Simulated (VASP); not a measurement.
Output of a VASP run:

File OSZICAR:
```
       N       E                     dE             d eps       ncg     rms          rms(c)
DAV:   1     0.376899448754E+03    0.37690E+03   -0.20682E+04  1844   0.263E+03
DAV:   2     0.351342707007E+02   -0.34177E+03   -0.33282E+03  1824   0.444E+02
DAV:   3    -0.209322674468E+01   -0.37227E+02   -0.35725E+02  2402   0.183E+02
DAV:   4    -0.338161441653E+01   -0.12884E+01   -0.12259E+01  2552   0.361E+01
DAV:   5    -0.339559763736E+01   -0.13983E-01   -0.13976E-01  2606   0.347E+00    0.124E+01
DAV:   6    -0.217500960475E+01    0.12206E+01   -0.21437E+01  2132   0.998E+01    0.635E+00
DAV:   7    -0.134994190868E+01    0.82507E+00   -0.51288E+00  2214   0.727E+01    0.362E+00
DAV:   8    -0.134365009156E+01    0.62918E-02   -0.29816E-01  2530   0.699E+00    0.245E+00
DAV:   9    -0.134547696359E+01   -0.18269E-02   -0.17985E-01  2828   0.101E+01    0.143E+00
DAV:  10    -0.132687960285E+01    0.18597E-01   -0.89603E-02  3010   0.820E+00    0.136E-01
DAV:  11    -0.132761288118E+01   -0.73328E-03   -0.99283E-03  2628   0.117E+00    0.163E-01
DAV:  12    -0.132750832461E+01    0.10456E-03   -0.31684E-04  2794   0.239E-01    0.432E-02
DAV:  13    -0.132747595441E+01    0.32370E-04   -0.13876E-04  2396   0.135E-01    0.175E-02
DAV:  14    -0.132747484343E+01    0.11110E-05   -0.88972E-06  2694   0.369E-02    0.163E-03
DAV:  15    -0.132747437255E+01    0.47088E-06   -0.83235E-07  1764   0.115E-02    0.762E-04
DAV:  16    -0.132747449743E+01   -0.12488E-06   -0.19589E-08  1002   0.194E-03    0.570E-04
DAV:  17    -0.132747447255E+01    0.24874E-07   -0.13040E-08  1004   0.272E-03
   1 F= -.13274745E+01 E0= -.13274961E+01  d E =0.648807E-04
```

### OUTCAR
```
------------------------ aborting loop because EDIFF is reached ----------------------------------------
  FORCE on cell =-STRESS in cart. coord.  units (eV):
  Direction    XX          YY          ZZ          XY          YZ          ZX
  --------------------------------------------------------------------------------------
  Total        1.0998428      1.0998428      1.0998428     -0.0000000      0.0000000     -0.0000000
  in kB       30.0738165     30.0738165     30.0738165     -0.0000000      0.0000000     -0.0000000
  external PRESSURE =      30.0738165 kB  Pullay stress =       0.0000000 kB
  volume of cell :       58.59
      direct lattice vectors                 reciprocal lattice vectors
     3.884044653  0.000000000  0.000000000     0.257463569  0.000000000  0.000000000
     0.000000000  3.884044653  0.000000000     0.000000000  0.257463569  0.000000000
     0.000000000  0.000000000  3.884044653     0.000000000  0.000000000  0.257463569
  FREE ENERGIE OF THE ION-ELECTRON SYSTEM (eV)
  ---------------------------------------------------
  free  energy   TOTEN  =        -1.3274744726 eV

  energy  without entropy=       -1.3275393532  energy(sigma->0) =       -1.32749610
```
(Selected blocks of OUTCAR.)

**POSCAR**
```
Cu3Au
1
    3.8840446532     0.0000000000     0.0000000000
    0.0000000000     3.8840446532     0.0000000000
    0.0000000000     0.0000000000     3.8840446532
Cu Au
3 1
Direct
  0.0000000000   0.5000000000   0.5000000000
  0.5000000000   0.0000000000   0.5000000000
  0.5000000000   0.5000000000   0.0000000000
  0.0000000000   0.0000000000   0.0000000000
```

Problem. Reconstruct the remaining input files.

Solution. This is not unique; one that fits is the input of the run itself, vdW-DF2, plane waves, VASP's PBE PAW potentials (set 64).

### INCAR
```
SIGMA=0.1   ! width (eV)
ALGO=Normal   ! blocked Davidson
LUSE_VDW=.True.
AGGAC=0.0
ISIF=2   ! forces and stress, cell fixed
LMAXMIX=6   ! l cut-off of mixed one-centre charges
ENCUT=520   ! plane-wave cut-off (eV)
EDIFF=1E-7   ! SCF stop (eV)
LCHARG=.False.
ISMEAR=1   ! Methfessel-Paxton
PREC=Accurate
SYSTEM=Cu3Au
ZAB_VDW=-1.8867
NELM=100
LWAVE=.False.
LREAL=.False.
LASPH=.True.
GGA=ML
```

File KPOINTS:
```
Regular mesh
0
gamma
 8 8 8
0 0 0
```

POTCAR, in this order: Cu Au (PBE.64 set). Program: vasp_std.

The compound is Cu3Au in the L1_2 structure. This cell is one point of a volume scan, at 0.97 of the reference volume.
